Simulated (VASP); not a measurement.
# VP2 (P-3m1) in VASP: a series of runs

Runs on VP2. Level: PBEsol. Tasks: relaxation of shape and atoms at fixed volume.

All numbers are computed with VASP 6.6.1; they aren't measurements. Logs are shortened: lines on timing, memory, paths and dates and some standing lists are left out, and cuts for length are marked.

## Step 1: The cell of the first run

Symmetry: P-3m1, No. 164, trigonal system. The conventional cell has a = 2.938 Å, b = 2.938 Å, c = 5.135 Å, α = 90.00°, β = 90.00°, γ = 120.00°. V (site symmetry -3m) has 6 P at 2.36 Å and 6 V at 2.94 Å within 3.1 Å. P (site symmetry 3m) has 3 V at 2.36 Å and 9 P at 2.52 to 2.94 Å within 3.1 Å.

## Step 2: Relaxation of shape and atoms at fixed volume, PBEsol, collinear spin (12.79 Å³/atom)

Contents of INCAR:

```
SYSTEM = VP2
PREC = Accurate ; ENCUT = 600
EDIFF = 1E-7 ; ISMEAR = 0
SIGMA = 0.05 ; LREAL = .FALSE.
LASPH = .TRUE. ; NELM = 150
ALGO = Normal ; ISIF = 4
LWAVE = .FALSE. ; LCHARG = .FALSE.
ISPIN = 2 ; MAGMOM = 0.05 0 0
LORBIT = 11 ; LMAXMIX = 4
GGA = PS ; IBRION = 2
NSW = 60 ; EDIFFG = -0.01
```

Contents of KPOINTS:

```
regular mesh
0
G
  12 12 6
  0 0 0
```

Contents of POSCAR:

```
VP2
1.0
    2.9376264720      0.0000000000      0.0000000000
   -1.4688132360      2.5440591516      0.0000000000
    0.0000000000      0.0000000000      5.1347705728
V P
1 2
Direct
    0.0000000000      0.0000000000      0.0000000000
    0.3333333333      0.6666666667      0.3187655515
    0.6666666667      0.3333333333      0.6812344485
```

Potentials or basis: VASP PAW PBE potentials, release 64 (V_sv, P).

Launch:

```bash
$ cat potpaw_PBE.64/V_sv/POTCAR potpaw_PBE.64/P/POTCAR > POTCAR
$ mpirun -np 1 vasp_std > vasp.out
```

OUTCAR:

```text
SYSTEM = VP2
   PREC = Accurate
   ENCUT = 600
   EDIFF = 1E-7
   ISMEAR = 0
   LREAL = .FALSE.
   LASPH = .TRUE.
   NELM = 150
   ISIF = 4
   ISPIN = 2
   LORBIT = 11
   GGA = PS
   IBRION = 2
   NSW = 60
   EDIFFG = -0.01

 ion  position               nearest neighbor table
   1  0.000  0.000  0.000-   2 2.36   3 2.36   3 2.36   2 2.36   3 2.36   2 2.36
   2  0.333  0.667  0.319-   1 2.36   1 2.36   1 2.36   3 2.52   3 2.52   3 2.52
   3  0.667  0.333  0.681-   1 2.36   1 2.36   1 2.36   2 2.52   2 2.52   2 2.52

  LATTYP: Found a hexagonal cell.
 ALAT       =     2.9376264720
 C/A-ratio  =     1.7479317475

  Lattice vectors:

 A1 = (   2.9376264720,   0.0000000000,   0.0000000000)
 A2 = (  -1.4688132360,   2.5440591516,   0.0000000000)
 A3 = (   0.0000000000,   0.0000000000,   5.1347705728)

Analysis of symmetry for initial positions (statically):
=====================================================================
 Subroutine PRICEL returns:
 Original cell was already a primitive cell.

 Routine SETGRP: Setting up the symmetry group for a
 hexagonal supercell.

 Subroutine GETGRP returns: Found 12 space group operations
 (whereof 12 operations were pure point group operations)
 out of a pool of 24 trial point group operations.

The static configuration has the point symmetry D_3d.

Analysis of symmetry for dynamics (positions and initial velocities):
=====================================================================
 Subroutine PRICEL returns:
 Original cell was already a primitive cell.

 Routine SETGRP: Setting up the symmetry group for a
 hexagonal supercell.

 Subroutine GETGRP returns: Found 12 space group operations
 (whereof 12 operations were pure point group operations)
 out of a pool of 24 trial point group operations.

The dynamic configuration has the point symmetry D_3d.

Analysis of structural, dynamic, and magnetic symmetry:
=====================================================================
 Subroutine PRICEL returns:
 Original cell was already a primitive cell.

 Routine SETGRP: Setting up the symmetry group for a
 hexagonal supercell.

 Subroutine GETGRP returns: Found 12 space group operations
 (whereof 12 operations were pure point group operations)
 out of a pool of 24 trial point group operations.

The overall configuration has the point symmetry D_3d.

 Subroutine INISYM returns: Found 12 space group operations
 (whereof 12 operations are pure point group operations),
 and found     1 'primitive' translations

----------------------------------------------------------------------------------------

                                     Primitive cell

  volume of cell :      38.3747

  direct lattice vectors                    reciprocal lattice vectors
     2.937626472  0.000000000  0.000000000     0.340410876  0.196536311  0.000000000
    -1.468813236  2.544059152  0.000000000     0.000000000  0.393072622  0.000000000
     0.000000000  0.000000000  5.134770573     0.000000000  0.000000000  0.194750668

  length of vectors
     2.937626472  2.937626472  5.134770573     0.393072622  0.393072622  0.194750668

  position of ions in fractional coordinates (direct lattice)
     0.000000000  0.000000000  0.000000000
     0.333333333  0.666666667  0.318765552
     0.666666667  0.333333333  0.681234448

  ion indices of the primitive-cell ions
   primitive index   ion index
                 1           1
                 2           2
                 3           3

----------------------------------------------------------------------------------------

 KPOINTS: regular mesh

Automatic generation of k-mesh.
 Grid dimensions read from file:
 generate k-points for:   12   12    6

 Generating k-lattice:

  Cartesian coordinates                     Fractional coordinates (reciprocal lattice)
     0.028367573  0.016378026  0.000000000     0.083333333 -0.000000000  0.000000000
     0.000000000  0.032756052  0.000000000     0.000000000  0.083333333  0.000000000
     0.000000000  0.000000000  0.032458445     0.000000000  0.000000000  0.166666667

  Length of vectors
     0.032756052  0.032756052  0.032458445

  Shift w.r.t. Gamma in fractional coordinates (k-lattice)
     0.000000000  0.000000000  0.000000000

 Subroutine IBZKPT returns following result:
 ===========================================

 Found    100 irreducible k-points:

 Following reciprocal coordinates:
            Coordinates               Weight
  0.000000  0.000000  0.000000      1.000000
  0.083333  0.000000  0.000000      6.000000
  0.166667  0.000000  0.000000      6.000000
  0.250000  0.000000  0.000000      6.000000
  0.333333  0.000000  0.000000      6.000000
  0.416667 -0.000000  0.000000      6.000000
[... 16 lines left out ...]
  0.166667  0.000000  0.166667      6.000000
  0.000000  0.166667  0.166667      6.000000
 [... further k-points ...]
   k-points           NKPTS =    100   k-points in BZ     NKDIM =    100   number of bands    NBANDS=     15
   number of dos      NEDOS =    301   number of ions     NIONS =      3
   total plane-waves  NPLWV =  24192
   dimension x,y,z NGX =    24 NGY =   24 NGZ =   42
   dimension x,y,z NGXF=    48 NGYF=   48 NGZF=   84
   ions per type =               1   2
   NGX,Y,Z   is equivalent  to a cutoff of  13.58, 13.58, 13.60 a.u.
   NGXF,Y,Z  is equivalent  to a cutoff of  27.16, 27.16, 27.20 a.u.
 SYSTEM =  VP2
   PREC   = accura    normal or accurate (medium, high low for compatibility)
   ISTART =      0    job   : 0-new  1-cont  2-samecut
   ICHARG =      2    charge: 1-file 2-atom 10-const
   ISPIN  =      2    spin polarized calculation?
   LNONCOLLINEAR =      F non collinear calculations
   LSORBIT =      F    spin-orbit coupling
   LASPH  =      T    aspherical Exc in radial PAW
   ENCUT  =  600.0 eV  44.10 Ry    6.64 a.u.   5.87  5.87 10.26*2*pi/ulx,y,z
   NELM   =    150;   NELMIN=  2; NELMDL= -5     # of ELM steps
   EDIFF  = 0.1E-06   stopping-criterion for ELM
   LREAL  =      F    real-space projection
   EDIFFG = -.1E-01   stopping-criterion for IOM
   NSW    =     60    number of steps for IOM
   IBRION =      2    ionic relax: 0-MD 1-quasi-New 2-CG
   NFREE  =      1    steps in history (QN), initial steepest desc. (CG)
   ISIF   =      4    stress and relaxation
   ISYM   =      2    0-nonsym 1-usesym 2-fastsym
   POTIM  = 0.5000    time-step for ionic-motion
   TEBEG  =    0.0;   TEEND  =   0.0 temperature during run
   PSTRESS=    0.0 pullay stress
   NELECT =      23.0000    total number of electrons
   NUPDOWN=      -1.0000    fix difference up-down
   EMIN   =  10.00;   EMAX   =-10.00  energy-range for DOS
   EFERMI =   0.00;   METHOD = LEGACY
   ISMEAR =     0;   SIGMA  =   0.05  broadening in eV -4-tet -1-fermi 0-gaus
   EFERMI_NEDOS =   21; number of points for ismear=-14 and -15
   IALGO  =     38    algorithm
   IMIX   =      4    mixing-type and parameters
     AMIX     =   0.40;   BMIX     =  1.00
     AMIX_MAG =   1.60;   BMIX_MAG =  1.00
  volume/ion in A,a.u.               =      12.79        86.32
  Fermi-wavevector in a.u.,A,eV,Ry     =   1.380286  2.608363 25.921686  1.905190
  Thomas-Fermi vector in A             =   2.505177
   LORBIT       =     11    0 simple, 1 ext, 2 COOP (PROOUT), +10 PAW based schemes
   GGA     = PS    functional components
   LHFCALC =     F    Hartree Fock is set to
   AEXX    =    0.0000 exact exchange contribution
   IVDW    =     0    specifies the selected vdW correction
   LEPSILON=     F    determine dielectric tensor
   LRPA    =     F    only Hartree local field effects (RPA)
 conjugate gradient relaxation of ions
 spin polarized calculation
 Gauss-broadening in eV      SIGMA  =   0.05
  energy-cutoff  :      600.00
  volume of cell :       38.37
 maximum number of plane-waves:      1300
   NGX = 11   NGY = 11   NGZ = 21

--------------------------------------- Ionic step        1  -------------------------------------------

 number of electron      22.9999996 magnetization       0.0000001

 number of electron      22.9999996 magnetization      -0.0000034

 Free energy of the ion-electron system (eV)
  ---------------------------------------------------
  ext. energy  EPLUGINS =         0.00000000
  ---------------------------------------------------
  free energy    TOTEN  =       -22.44118510 eV

  energy without entropy =      -22.43955024  energy(sigma->0) =      -22.44036767

------------------------ aborting loop because EDIFF is reached ----------------------------------------

  FORCE on cell =-STRESS in cart. coord.  units (eV):
  Direction    XX          YY          ZZ          XY          YZ          ZX
  --------------------------------------------------------------------------------------
  -------------------------------------------------------------------------------------
  Total        0.7998030      0.7998030      1.1322353      0.0000000      0.0000000      0.0000000
  in kB       33.3924899     33.3924899     47.2718359      0.0000000      0.0000000      0.0000000
  external PRESSURE =      38.0189385 kB  Pullay stress =       0.0000000 kB
[... 141 lines left out ...]
--------------------------------------- Ionic step        5  -------------------------------------------

 number of electron      22.9999997 magnetization      -0.0000001

 number of electron      22.9999997 magnetization       0.0000000

 Free energy of the ion-electron system (eV)
  ---------------------------------------------------
  ext. energy  EPLUGINS =         0.00000000
  ---------------------------------------------------
  free energy    TOTEN  =       -22.44318301 eV

  energy without entropy =      -22.44135593  energy(sigma->0) =      -22.44226947

 E-fermi :  10.7358     XC(G=0): -12.4496

 val. band max:       10.7250089320   @ k =   0.1667   0.1667   0.5000
 cond. band min:      10.7378492468   @ k =   0.4167   0.0833   0.3333
 fundamental gap:      0.0128403148
 Fermi energy:        10.7358298768

 spin component 1

 k-point     1 :       0.0000    0.0000    0.0000
  band No.  band energies     occupation
      1     -52.8218      1.00000
      2     -26.8109      1.00000
      3     -26.6963      1.00000
      4     -26.6963      1.00000
      5      -4.7041      1.00000
      6       0.4560      1.00000
      7       3.5112      1.00000
      8       9.8284      1.00000
      9       9.8284      1.00000
     10      10.2522      1.00000
     11      11.5669      0.00000
     12      11.5669      0.00000
     13      14.6662      0.00000
     14      14.6662      0.00000
     15      15.2240      0.00000
[... 399 lines left out ...]
      1     -52.8108      1.00000
      2     -26.7955      1.00000
      3     -26.7782      1.00000
      4     -26.7151      1.00000
      5      -4.0158      1.00000
      6       0.3674      1.00000
      7       4.7407      1.00000
      8       8.7467      1.00000
      9       9.8734      1.00000
     10       9.8794      1.00000
     11      10.1614      1.00000
     12      11.3081      0.00000
     13      11.9770      0.00000
     14      13.5300      0.00000
     15      15.2032      0.00000

 [... further k-points ...]

 spin component 2

 k-point     1 :       0.0000    0.0000    0.0000
  band No.  band energies     occupation
      1     -52.8218      1.00000
      2     -26.8109      1.00000
      3     -26.6963      1.00000
      4     -26.6963      1.00000
      5      -4.7041      1.00000
      6       0.4560      1.00000
      7       3.5112      1.00000
      8       9.8284      1.00000
      9       9.8284      1.00000
     10      10.2522      1.00000
     11      11.5669      0.00000
     12      11.5669      0.00000
     13      14.6662      0.00000
     14      14.6662      0.00000
     15      15.2240      0.00000
[... 444 lines left out ...]
  FREE ENERGIE OF THE ION-ELECTRON SYSTEM (eV)
  ---------------------------------------------------
  free  energy   TOTEN  =       -22.4431830064 eV

  energy  without entropy=      -22.4413559269  energy(sigma->0) =      -22.44226947

 reached required accuracy - stopping structural energy minimisation

 total charge

# of ion       s       p       d       tot
------------------------------------------
    1        2.264   6.269   3.295  11.828
    2        1.064   1.374   0.000   2.438
    3        1.064   1.374   0.000   2.438
--------------------------------------------------
tot          4.392   9.017   3.295  16.704

 magnetization (x)

# of ion       s       p       d       tot
------------------------------------------
    1       -0.000  -0.000  -0.000  -0.000
    2       -0.000   0.000   0.000  -0.000
    3       -0.000   0.000   0.000  -0.000
--------------------------------------------------
tot         -0.000  -0.000  -0.000  -0.000
```

It took 2.1 min on 1 thread of Intel Xeon 6975P-C (Granite Rapids), shared host; peak memory 0.26 GiB.

What came out:

- Free energy: -22.4432 eV
- Energy gained by relaxing: 0.7 meV/atom
- Ionic steps: 5
- Pressure after relaxing: 3.0 GPa
- Largest force after relaxing: 0.003 eV/Å
- Net moment: 0.00 μB per cell
- Valence electrons inside the program's atomic spheres: V 11.83; P 2.44

Forces in eV/Å, atoms in the order of the input:
```
V    0.000  0.000  0.000
P    0.000  0.000  0.003
P    0.000  0.000 -0.003
```

Step by step:
```csv
step,energy change (eV),largest force (eV/Å),pressure (GPa),volume (Å³)
1,0.0000,0.1624,3.80,38.37
2,-0.0017,0.0253,3.07,38.37
3,-0.0017,0.0352,3.12,38.37
4,-0.0020,0.0131,3.07,38.37
5,-0.0020,0.0032,3.04,38.37
```

Final structure:
```
V P
1.0
     2.93550    0.00000    0.00000
    -1.46775    2.54222    0.00000
     0.00000    0.00000    5.14221
V P
1 2
Direct
  0.00000 0.00000 0.00000
  0.33333 0.66667 0.32086
  0.66667 0.33333 0.67914
```

Caveat: the PAW data sets were made with another functional, which shifts forces and pressure a little.

## Step 3: Relaxation of shape and atoms at fixed volume, PBEsol, collinear spin (13.31 Å³/atom)

This run uses another cell than the first one, of 13.31 Å³/atom.

Contents of INCAR:

```
ALGO = Normal
EDIFF = 1E-7
EDIFFG = -0.01
ENCUT = 600
GGA = PS
IBRION = 2
ISIF = 4
ISMEAR = 0
ISPIN = 2
LASPH = T
LCHARG = F
LMAXMIX = 4
LORBIT = 11
LREAL = F
LWAVE = F
MAGMOM = 0.05 0 0
NELM = 150
NSW = 60
PREC = Accurate
SIGMA = 0.05
```

Contents of KPOINTS:

```
k-points
0
Gamma
  12 12 6
```

Contents of POSCAR:

```
VP2
1.0
    2.9770624056      0.0000000000      0.0000000000
   -1.4885312028      2.5782116719      0.0000000000
    0.0000000000      0.0000000000      5.2037018930
V P
1 2
Direct
    0.0000000000      0.0000000000      0.0000000000
    0.3333333333      0.6666666667      0.3187655515
    0.6666666667      0.3333333333      0.6812344485
```

Potentials or basis: VASP PAW PBE potentials, release 64 (V_sv, P).

Launch:

```bash
$ cat potpaw_PBE.64/V_sv/POTCAR potpaw_PBE.64/P/POTCAR > POTCAR
$ mpirun -np 1 vasp_std > vasp.out
```

Wall time 3.3 min (1 thread of AMD EPYC 9R45 (Zen 5), shared host); peak memory 0.23 GiB.

It converged, with:

| Quantity | Value |
| --- | --- |
| Free energy | -22.4458 eV |
| Energy gained by relaxing | 0.5 meV/atom |
| Ionic steps | 5 |
| Pressure after relaxing | -2.4 GPa |
| Net moment | 0.00 μB per cell |
| Valence electrons inside the program's atomic spheres | V 11.77; P 2.42 |

The path:
```
step  energy change (eV)  largest force (eV/Å)  pressure (GPa)  volume (Å³)
   1              0.0000                0.1261           -2.98        39.94
   2             -0.0012                0.0270           -2.48        39.94
   3             -0.0012                0.0289           -2.49        39.94
   4             -0.0013                0.0127           -2.44        39.94
   5             -0.0014                0.0007           -2.39        39.94
```

Final structure:
```
V P
1.0
     2.97867    0.00000    0.00000
    -1.48934    2.57961    0.00000
     0.00000    0.00000    5.19808
V P
1 2
Direct
  0.00000 0.00000 0.00000
  0.33333 0.66667 0.31692
  0.66667 0.33333 0.68308
```

Levels at points of the mesh, in eV from the Fermi level:
Spin up:
```
           k point  band 8  band 9  band 10  band 11  band 12  band 13  band 14  band 15
(0.00, 0.00, 0.00)   -0.92   -0.92    -0.35     0.80     0.80     3.98     3.98     4.29
(0.50, 0.00, 0.00)   -4.19   -2.76    -2.25    -0.98    -0.40     0.14     2.23     2.75
(0.00, 0.00, 0.50)   -2.81   -0.81    -0.81     0.72     0.72     2.71     2.71     3.57
(0.50, 0.00, 0.50)   -6.18   -2.89    -1.87    -1.18     1.63     2.22     2.43     2.73
```
Spin down:
```tsv
k point	band 8	band 9	band 10	band 11	band 12	band 13	band 14	band 15
(0.00, 0.00, 0.00)	-0.92	-0.92	-0.35	0.80	0.80	3.98	3.98	4.29
(0.50, 0.00, 0.00)	-4.19	-2.76	-2.25	-0.98	-0.40	0.14	2.23	2.75
(0.00, 0.00, 0.50)	-2.81	-0.81	-0.81	0.72	0.72	2.71	2.71	3.57
(0.50, 0.00, 0.50)	-6.18	-2.89	-1.87	-1.18	1.63	2.22	2.43	2.73
```

Caveat: the PAW data sets were made with another functional, which shifts forces and pressure a little.
